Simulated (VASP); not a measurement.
All values below come from LDA (Ceperley-Alder, Perdew-Zunger), VASP's LDA PAW potentials (set 64) (plane waves; VASP).

Gaps are without spin-orbit coupling. The C2/m structure of MgS2 is elastically unstable at this level, so its gap is that of a cell held in shape.

**Question.** Order these relaxed crystals by band gap, smallest first: MgS2, C2/m (12); GaP, P6_3mc (186); K2Se, Fm-3m (225); TlBr, Cmcm (63).

**Answer.** MgS2, C2/m (12) (0.89 eV), GaP, P6_3mc (186) (1.29 eV), TlBr, Cmcm (63) (1.62 eV), K2Se, Fm-3m (225) (2.07 eV)
